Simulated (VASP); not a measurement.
Level of theory: PBEsol GGA, VASP's PBE PAW potentials (set 64) (plane waves; VASP 6.6.1).

Input for VASP

### KPOINTS
```
k-points along high-symmetry lines
15
Line-mode
Reciprocal
  0.000000   0.000000   0.000000 ! GAMMA
  0.000000   0.500000   0.000000 ! X

  0.000000   0.500000   0.000000 ! X
  0.500000   0.500000   0.000000 ! M

  0.500000   0.500000   0.000000 ! M
  0.000000   0.000000   0.000000 ! GAMMA

  0.000000   0.000000   0.000000 ! GAMMA
  0.500000   0.500000   0.500000 ! R

  0.500000   0.500000   0.500000 ! R
  0.000000   0.500000   0.000000 ! X

  0.500000   0.500000   0.500000 ! R
  0.500000   0.500000   0.000000 ! M
```

File POSCAR:
```
Ga
1
    2.6585601199    -0.0000000000    -0.0000000000
   -0.0000000000     2.6585601199    -0.0000000000
    0.0000000000     0.0000000000     2.6585601199
Ga
1
Direct
  0.0000000000   0.0000000000   0.0000000000
```

### INCAR
```
# general
SYSTEM  = Ga
PREC    = Accurate
ENCUT   = 400
LREAL   = F
LASPH   = T   # aspherical one-centre terms
ICHARG  = 11

# electronic loop
EDIFF   = 1E-7   # SCF stop (eV)
NELM    = 100
ALGO    = Normal   # blocked Davidson
LMAXMIX = 4   # l cut-off of mixed one-centre charges

# smearing
ISMEAR  = 0
SIGMA   = 0.05   # width (eV)

# functional
GGA     = PS   # PBEsol

# output
LWAVE   = F
LCHARG  = F
LORBIT  = 11   # lm-projected
```

POTCAR, in this order: Ga_d (PBE.64 set). Program: vasp_std. Read from the step before: CHGCAR.

The resulting files:

File OSZICAR:
```
       N       E                     dE             d eps       ncg     rms          rms(c)
DAV:   1     0.332123655988E+02    0.33212E+02   -0.64231E+03  1864   0.202E+03
DAV:   2    -0.126404350903E+01   -0.34476E+02   -0.33619E+02  1856   0.218E+02
DAV:   3    -0.246341317407E+01   -0.11994E+01   -0.11892E+01  2192   0.406E+01
DAV:   4    -0.247322187179E+01   -0.98087E-02   -0.98064E-02  2126   0.359E+00
DAV:   5    -0.247334559096E+01   -0.12372E-03   -0.12371E-03  2140   0.346E-01
DAV:   6    -0.247334855970E+01   -0.29687E-05   -0.29690E-05  2236   0.459E-02
DAV:   7    -0.247334863389E+01   -0.74186E-07   -0.74242E-07  2002   0.590E-03
   1 F= -.24733486E+01 E0= -.24728109E+01  d E =-.107544E-02
```

**OUTCAR**
```
 val. band max:        5.6878661020   @ k =   0.5000   0.5000   0.3214

 cond. band min:       5.7166576427   @ k =   0.5000   0.5000   0.2500



 k-point     1 :       0.0000    0.0000    0.0000
  band No.  band energies     occupation
      1      -9.9839      2.00000
      2      -9.9839      2.00000
      3      -9.3799      2.00000
      4      -9.3799      2.00000
      5      -9.3799      2.00000
      6      -5.8589      2.00000
      7      14.5494      0.00000
      8      14.5494      0.00000
      9      14.5494      0.00000
     10      17.4802      0.00000

 k-point     2 :       0.0000    0.0357    0.0000
  band No.  band energies     occupation
      1      -9.9834      2.00000
      2      -9.9789      2.00000
      3      -9.3823      2.00000
      4      -9.3823      2.00000
      5      -9.3798      2.00000
      6      -5.8318      2.00000
      7      14.0041      0.00000
      8      14.5782      0.00000
      9      14.5782      0.00000
     10      17.5030      0.00000

 k-point     3 :       0.0000    0.0714    0.0000
  band No.  band energies     occupation
      1      -9.9816      2.00000
      2      -9.9641      2.00000
      3      -9.3885      2.00000
      4      -9.3885      2.00000
      5      -9.3793      2.00000
      6      -5.7502      2.00000
      7      12.8978      0.00000
      8      14.6644      0.00000
      9      14.6644      0.00000
     10      17.5712      0.00000

 k-point     4 :       0.0000    0.1071    0.0000
  band No.  band energies     occupation
      1      -9.9787      2.00000
      2      -9.9403      2.00000
      3      -9.3985      2.00000
      4      -9.3985      2.00000
      5      -9.3784      2.00000
      6      -5.6138      2.00000
      7      11.6573      0.00000
      8      14.8070      0.00000
      9      14.8070      0.00000
     10      17.6850      0.00000

 k-point     5 :       0.0000    0.1429    0.0000
  band No.  band energies     occupation
...
```

The density is held fixed in this step, so its total energy and stress have no physical meaning. This crystal is a metal: the "val. band max" and "cond. band min" lines give only the sampled levels just below and above the Fermi level, not the edges of a gap. That Fermi level and the occupations come from the k-points of the path, not from a regular mesh.

The structure was generated: Ga was put into the simple-cubic type (Pm-3m), which need not be its known phase. It was relaxed first, which changed the volume by -11 %.
